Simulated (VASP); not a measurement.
All values below come from rev-vdW-DF2, VASP's PBE PAW potentials (set 64) (plane waves; VASP).

VASP ran on this input.

File KPOINTS:
```
Automatic mesh
0
Gamma
10 10 10
0 0 0
```

INCAR:
```
SYSTEM = Sn
PREC = Accurate
ENCUT = 520
EDIFF = 1E-7
NELM = 100
ALGO = Normal
LREAL = .FALSE.
LASPH = .TRUE.
ISMEAR = 1
SIGMA = 0.1
GGA = MK
PARAM1 = 0.1234568
PARAM2 = 0.7114
ZAB_VDW = -1.8867
LUSE_VDW = .TRUE.
AGGAC = 0.0
LMAXMIX = 4
LWAVE = .FALSE.
LCHARG = .FALSE.
ISIF = 2
```

**POSCAR**
```
Sn
1.0
  0.0000000000   3.2694279352   3.2694279352
  3.2694279352   0.0000000000   3.2694279352
  3.2694279352   3.2694279352   0.0000000000
Sn
2
Cart
  0.0000000000   0.0000000000   0.0000000000
  1.6347139676   1.6347139676   1.6347139676
```

POTCAR, in this order: Sn_d (PBE.64 set). Program: vasp_std.

Output

OSZICAR:
```
       N       E                     dE             d eps       ncg     rms          rms(c)
DAV:   1     0.212941476020E+03    0.21294E+03   -0.15053E+04  1694   0.219E+03
DAV:   2     0.175426660865E+02   -0.19540E+03   -0.19308E+03  1702   0.439E+02
DAV:   3    -0.139631134744E+01   -0.18939E+02   -0.18803E+02  1922   0.145E+02
DAV:   4    -0.200836360854E+01   -0.61205E+00   -0.61028E+00  1888   0.284E+01
DAV:   5    -0.203378229735E+01   -0.25419E-01   -0.25417E-01  2272   0.540E+00    0.299E+00
DAV:   6    -0.198025278944E+01    0.53530E-01   -0.35903E-02  1868   0.246E+00    0.172E+00
DAV:   7    -0.195203980190E+01    0.28213E-01   -0.60285E-02  1776   0.252E+00    0.164E-01
DAV:   8    -0.195300628924E+01   -0.96649E-03   -0.45770E-03  1896   0.862E-01    0.627E-02
DAV:   9    -0.195321099072E+01   -0.20470E-03   -0.25920E-04  2108   0.124E-01    0.176E-02
DAV:  10    -0.195320886741E+01    0.21233E-05   -0.26881E-05  2070   0.655E-02    0.470E-03
DAV:  11    -0.195321035845E+01   -0.14910E-05   -0.31443E-06  1720   0.129E-02    0.189E-03
DAV:  12    -0.195321058083E+01   -0.22237E-06   -0.11358E-07  1444   0.322E-03    0.680E-04
DAV:  13    -0.195321055181E+01    0.29013E-07   -0.24788E-08   908   0.219E-03
   1 F= -.19532106E+01 E0= -.19530095E+01  d E =-.603108E-03
```

OUTCAR:
```
------------------------ aborting loop because EDIFF is reached ----------------------------------------
  FORCE on cell =-STRESS in cart. coord.  units (eV):
  Direction    XX          YY          ZZ          XY          YZ          ZX
  --------------------------------------------------------------------------------------
  Total        0.5343699      0.5343699      0.5343699     -0.0000000      0.0000000      0.0000000
  in kB       12.2491862     12.2491862     12.2491862     -0.0000000      0.0000000      0.0000000
  external PRESSURE =      12.2491862 kB  Pullay stress =       0.0000000 kB
  volume of cell :       69.89
      direct lattice vectors                 reciprocal lattice vectors
     0.000000000  3.269427935  3.269427935    -0.152931953  0.152931953  0.152931953
     3.269427935  0.000000000  3.269427935     0.152931953 -0.152931953  0.152931953
     3.269427935  3.269427935  0.000000000     0.152931953  0.152931953 -0.152931953
 POSITION                                       TOTAL-FORCE (eV/Angst)
 -----------------------------------------------------------------------------------
      0.00000      0.00000      0.00000         0.000000      0.000000      0.000000
      1.63471      1.63471      1.63471        -0.000000     -0.000000     -0.000000
 -----------------------------------------------------------------------------------
    total drift:                                0.000000      0.000000      0.000000
  FREE ENERGIE OF THE ION-ELECTRON SYSTEM (eV)
  ---------------------------------------------------
  free  energy   TOTEN  =        -1.9532105518 eV

  energy  without entropy=       -1.9526074436  energy(sigma->0) =       -1.95300952
```
(Selected blocks of OUTCAR.)

The compound is Sn in the diamond structure, grey tin, stable below 13 °C. This cell is one point of a volume scan, at 0.97 of the reference volume.
